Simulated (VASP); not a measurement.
# Sn2C: band edges, masses and strain, part 3 of 3

The runs below take Sn2C at its given cell and follow the band edges through several levels. The cell is generated by rule, not measured, and may not be a known phase.

VASP 6.6.1, plane waves and PAW; the level of theory is named at each step.

Still holding for the runs below: The k-mesh is coarse for a metal.

So far. Step 3 (Bands on a dense mesh): At 148.6 GPa the cell is away from the equilibrium volume of this level: left free, it would expand. Step 5 (Orbitals for bands with HSE06): The run ends at a pressure of 150.33 GPa.

The structure was built from a prototype and need not be the compound's stable phase.

### Step 6. Bands with HSE06

This step: HSE06; plane waves and PAW (C, Sn_d); invented cell (VASP 6.6.1).

A quarter of screened exact exchange corrects much of the semilocal gap error; its cost forces a coarser mesh.

INCAR

```
SYSTEM = Sn2C
PREC = Accurate
ENCUT = 520
EDIFF = 1E-06
NELM = 100
ISMEAR = 0
SIGMA = 0.02
LREAL = .FALSE.
ALGO = Normal
LHFCALC = .TRUE.
AEXX = 0.25
GGA = PE
HFSCREEN = 0.2
LASPH = .TRUE.
NBANDS = 22
PRECFOCK = Fast
LORBIT = 11
LWAVE = .FALSE.
LCHARG = .FALSE.
KPAR = 4
ISIF = 2
```

POSCAR

```
Sn2C
1.0
    0.0000000000      2.5927600000      2.5927600000
    2.5927600000      0.0000000000      2.5927600000
    2.5927600000      2.5927600000      0.0000000000
C Sn
1 2
Direct
    0.0000000000      0.0000000000      0.0000000000
    0.2500000000      0.2500000000      0.2500000000
    0.7500000000      0.7500000000      0.7500000000
```

KPOINTS

```
Automatic mesh
0
Gamma
6 6 6
0 0 0
```

KPOINTS_OPT

```
Line mode
8
Line-mode
Reciprocal
  0.00000000   0.00000000   0.00000000 GAMMA
  0.50000000   0.00000000   0.50000000 X

  0.50000000   0.00000000   0.50000000 X
  0.50000000   0.25000000   0.75000000 W

  0.50000000   0.25000000   0.75000000 W
  0.37500000   0.37500000   0.75000000 K

  0.37500000   0.37500000   0.75000000 K
  0.00000000   0.00000000   0.00000000 GAMMA

  0.00000000   0.00000000   0.00000000 GAMMA
  0.50000000   0.50000000   0.50000000 L

  0.50000000   0.50000000   0.50000000 L
  0.62500000   0.25000000   0.62500000 U

  0.62500000   0.25000000   0.62500000 U
  0.50000000   0.25000000   0.75000000 W

  0.50000000   0.25000000   0.75000000 W
  0.50000000   0.50000000   0.50000000 L

  0.50000000   0.50000000   0.50000000 L
  0.37500000   0.37500000   0.75000000 K

  0.62500000   0.25000000   0.62500000 U
  0.50000000   0.00000000   0.50000000 X
```

The projector-augmented-wave data sets are C and Sn_d (PBE family, release 64).

The WAVECAR or CHGCAR of an earlier step is read.

On the command line:

```
$ mpirun -np 4 vasp_std
```

The log of the run:

```text
[banner, memory and clock lines left out]
running    4 mpi-ranks, on    1 nodes
 distrk:  each k-point on    1 cores,    4 groups
 distr:  one band on    1 cores,    1 groups

 POSCAR found type information on POSCAR C Sn
 POSCAR found :  2 types and       3 ions
 LDA part: xc-table for (Slater+PW92), standard interpolation
 found WAVECAR, reading the header
 POSCAR, INCAR and KPOINTS ok, starting setup
 FFT: planning ... GRIDC
 FFT: planning ... GRID_SOFT
 FFT: planning ... GRID
 reading WAVECAR
 the WAVECAR file was read successfully
 initial charge from wavefunction
 entering main loop
       N       E                     dE             d eps       ncg     rms          rms(c)
DAV:   1    -0.759305884422E+01   -0.75931E+01   -0.53191E-01   922   0.902E+00    0.132E+00
DAV:   2    -0.759468639491E+01   -0.16276E-02   -0.22688E-02   814   0.168E+00    0.930E-01
DAV:   3    -0.759486944389E+01   -0.18305E-03   -0.44109E-03  1092   0.668E-01    0.625E-01
DAV:   4    -0.759490927737E+01   -0.39833E-04   -0.22370E-04   844   0.130E-01    0.384E-01
DAV:   5    -0.759489845088E+01    0.10826E-04   -0.41431E-05   962   0.623E-02    0.236E-01
DAV:   6    -0.759490508923E+01   -0.66383E-05   -0.17389E-05   862   0.320E-02    0.145E-01
DAV:   7    -0.759490994878E+01   -0.48596E-05   -0.20104E-06   704   0.130E-02    0.872E-02
DAV:   8    -0.759491248974E+01   -0.25410E-05   -0.10071E-06   572   0.780E-03    0.529E-02
DAV:   9    -0.759491255389E+01   -0.64153E-07   -0.36107E-07   460   0.540E-03
   1 F= -.75949126E+01 E0= -.75944132E+01  d E =-.998675E-03
 Start KPOINTS_OPT (optional k-point list driver)
k-point batch [1-16\80]
       N       E                     dE             ncg
DAV:   1     0.392596538788E+04   -0.11550E+05      764
DAV:   2    -0.411395854521E+03   -0.43374E+04      710
DAV:   3    -0.859143971290E+03   -0.44775E+03      830
DAV:   4    -0.878089632033E+03   -0.18946E+02      806
DAV:   5    -0.878572585445E+03   -0.48295E+00     1032
DAV:   6    -0.878584120234E+03   -0.11535E-01      910
DAV:   7    -0.878584649427E+03   -0.52919E-03     1070
DAV:   8    -0.878584658504E+03   -0.90771E-05      636
DAV:   9    -0.878584658944E+03   -0.43950E-06      558
[...]
k-point batch [65-80\80]
       N       E                     dE             ncg
DAV:   1     0.399190672187E+04   -0.16132E+05      748
DAV:   2    -0.435641093546E+03   -0.44275E+04      710
DAV:   3    -0.904098823986E+03   -0.46846E+03      824
DAV:   4    -0.923555044397E+03   -0.19456E+02      818
DAV:   5    -0.924119253460E+03   -0.56421E+00      990
DAV:   6    -0.924136939989E+03   -0.17687E-01      962
DAV:   7    -0.924137751707E+03   -0.81172E-03     1048
DAV:   8    -0.924137784031E+03   -0.32323E-04      656
DAV:   9    -0.924137785324E+03   -0.12931E-05      610
DAV:  10    -0.924137785409E+03   -0.84824E-07      562
```

Elapsed: 24 min, on 4 MPI ranks of Intel Xeon 6975P-C (Granite Rapids), shared host; peak memory 1.2 GiB; 1.6 h of CPU time.

Parts of OUTCAR (step 6):

```text
   k-points           NKPTS =     16   k-points in BZ     NKDIM =    216   number of bands    NBANDS=     22

   NELECT =      32.0000    total number of electrons

  exchange ACFDT corr.  =         0.00000000  see jH, gK, PRB 81, 115126

 E-fermi :  17.0853

 k-point     1 :       0.0000    0.0000    0.0000
  band No.  band energies     occupation
    ...
     14      13.0168      2.00000
     15      13.0168      2.00000
     16      15.8000      2.00000
     17      15.8000      2.00000
     18      15.8000      2.00000
     19      21.9574      0.00000
     20      23.9246      0.00000
     21      23.9246      0.00000
     22      23.9246      0.00000

  Total       32.0969543     32.0969543     32.0969543      0.0000000     -0.0000000      0.0000000
  in kB     1475.2222605   1475.2222605   1475.2222605      0.0000000     -0.0000000      0.0000000
  external PRESSURE =    1475.2222605 kB  Pullay stress =       0.0000000 kB

 POSITION                                       TOTAL-FORCE (eV/Angst)
 -----------------------------------------------------------------------------------
      0.00000      0.00000      0.00000        -0.000000      0.000000     -0.000000
      1.29638      1.29638      1.29638         0.000000      0.000000      0.000000
      3.88914      3.88914      3.88914        -0.000000     -0.000000     -0.000000
 -----------------------------------------------------------------------------------
    total drift:                               -0.000000     -0.000000     -0.000000

  FREE ENERGIE OF THE ION-ELECTRON SYSTEM (eV)
  ---------------------------------------------------
  free  energy   TOTEN  =        -7.5949125539 eV

  energy  without entropy=       -7.5939138785  energy(sigma->0) =       -7.59441322

[... 7 parts as in an earlier step ...]

[... 9 further parts left out ...]
```

The PAW data sets were made with PBE, which is usual practice but a small mismatch for other functionals.

Numbers from this step:

* SCF cycles: 9
* free energy (TOTEN): -7.595 eV
* energy at zero smearing: -7.594 eV
* Fermi energy: 17.09 eV
* pressure: 147.5 GPa

Electronic bands along the path, in eV, zero at the Fermi level; # counts the bands kept:

```csv
point,#1,#2,#3,#4,#5,#6,#7,#8
Γ,-5.03,-4.07,-4.07,-4.07,-1.29,-1.29,-1.29,4.87
0.57 of the way,-9.50,-7.70,-7.70,-3.91,-2.74,2.78,3.04,3.04
X,-13.34,-9.06,-9.06,-4.72,-4.21,4.63,6.00,6.00
0.57 of the way,-12.92,-10.66,-9.99,-2.31,-2.11,3.36,3.53,6.34
W,-12.04,-12.04,-10.48,0.18,0.60,1.02,1.02,7.13
0.57 of the way,-12.57,-11.93,-9.15,-2.64,0.32,2.53,2.80,5.83
K,-12.69,-12.03,-8.17,-3.93,0.23,3.34,3.87,4.61
0.43 of the way,-10.57,-9.64,-5.56,-2.53,0.32,0.41,2.28,3.41
Γ,-5.03,-4.07,-4.07,-4.07,-1.29,-1.29,-1.29,4.87
0.43 of the way,-9.06,-5.03,-5.03,-4.19,0.13,0.13,0.21,5.00
L,-14.62,-5.78,-5.78,-4.73,0.35,0.35,2.33,5.09
0.43 of the way,-14.17,-8.62,-6.64,-3.09,-0.29,1.75,3.15,5.68
U,-12.69,-12.03,-8.17,-3.93,0.23,3.34,3.87,4.61
0.43 of the way,-12.57,-11.93,-9.15,-2.64,0.32,2.53,2.80,5.83
W,-12.04,-12.04,-10.48,0.18,0.60,1.02,1.02,7.13
0.43 of the way,-13.56,-10.10,-8.16,-1.62,-0.76,2.59,3.18,4.89
L,-14.62,-5.78,-5.78,-4.73,0.35,0.35,2.33,5.09
0.43 of the way,-14.17,-8.62,-6.64,-3.09,-0.29,1.75,3.15,5.68
K,-12.69,-12.03,-8.17,-3.93,0.23,3.34,3.87,4.61
jump to U,-12.69,-12.03,-8.17,-3.93,0.23,3.34,3.87,4.61
0.43 of the way,-13.13,-10.63,-8.76,-4.28,-2.39,4.16,5.06,5.41
X,-13.34,-9.06,-9.06,-4.72,-4.21,4.63,6.00,6.00
```

Of the projections kept (C, Sn), the largest for each band there; the rest of the weight can lie on other orbitals:

```
point       #1       #2       #3       #4       #5       #6       #7       #8
    Γ   C 0.66   C 0.59   C 0.59   C 0.59  Sn 1.00  Sn 1.00  Sn 1.00  Sn 1.00
    X  Sn 0.88  Sn 0.74  Sn 0.74  Sn 1.00  Sn 0.76   C 0.72  Sn 0.52  Sn 0.52
    W  Sn 0.86  Sn 0.86  Sn 0.81  Sn 0.52  Sn 0.77  Sn 0.75  Sn 0.75  Sn 0.66
    K  Sn 0.87  Sn 0.85  Sn 0.71  Sn 0.89  Sn 0.73   C 0.56  Sn 0.66  Sn 0.62
    Γ   C 0.66   C 0.59   C 0.59   C 0.59  Sn 1.00  Sn 1.00  Sn 1.00  Sn 1.00
    L  Sn 0.88  Sn 0.56  Sn 0.56  Sn 0.69  Sn 1.00  Sn 1.00  Sn 0.56  Sn 0.61
```

The electronic bands as a text plot (rows in eV, shown from -8.0 to 5.6 only):

```
    5.3 | *     *       *          ***   **         ** ***     *
    4.8 |*       **      *     *  *  ****      *           *  * *
    4.2 |      **  *      **                 **             ****
    3.6 |  *   *    *    ******              * *            * *
    3.1 |    **         *                  **   *    **   **
    2.5 |   *          *  * **          ***  ** *   ** *** ***
    1.9 |   *        * *  *            *    *    * **     *
    1.4 |            **    *          *      *   * *  *     *
    0.8 |             *    *  *           **  *   *    * *   *
    0.2 |  *         * ***  ****     ******    ****    *** *
   -0.3 |            **       **    *      **      ** *   *
   -0.9 | *                    *** *             *  **        *
   -1.5 |**                     ***
   -2.0 |   *       *  *
   -2.6 |  * **            ****                 *    *
   -3.2 | * *      *    * *    *           **         *   **   *
   -3.7 |    ****        *      ** **        ***       *    **
   -4.3 |*     * **            ***** ***  *              *    ***
   -4.9 |**     **            * *** **  **              *       *
   -5.4 |  *                **        **
   -6.0 | *                     ** *    ****           ***
   -6.6 |   *              *   *          * *         ** **
   -7.1 |  *              *         *                *     *
   -7.7 |    **                *           * **       *     **
         Γ       X    W  K        Γ      L     U  W     L   K|U X
```

### Step 7. Summary of results

- gap, PBE: none
- gap with spin-orbit coupling: none
- gap, HSE06 without spin-orbit coupling: none

At this level the bands overlap or touch. Masses were not obtained, since there is no gap at this level. The strain response was not obtained, since there is no gap at this level.

[Lines on the potential files, build, host, timing and source positions are cut from VASP's logs without a mark.]

[Logs are printed without paths, hosts, clocks, repeated set-up lines and the standing remarks that a program may print on its own settings, such as how far it seeks lower states.]

[Hosts, paths, dates, database ids (printed as entryN), source tags and the programs' standing remarks are cut or masked in the printed files.]

[In band tables of VASP the shares of atoms and orbitals are scaled to a sum of 1 inside the atoms' spheres.]
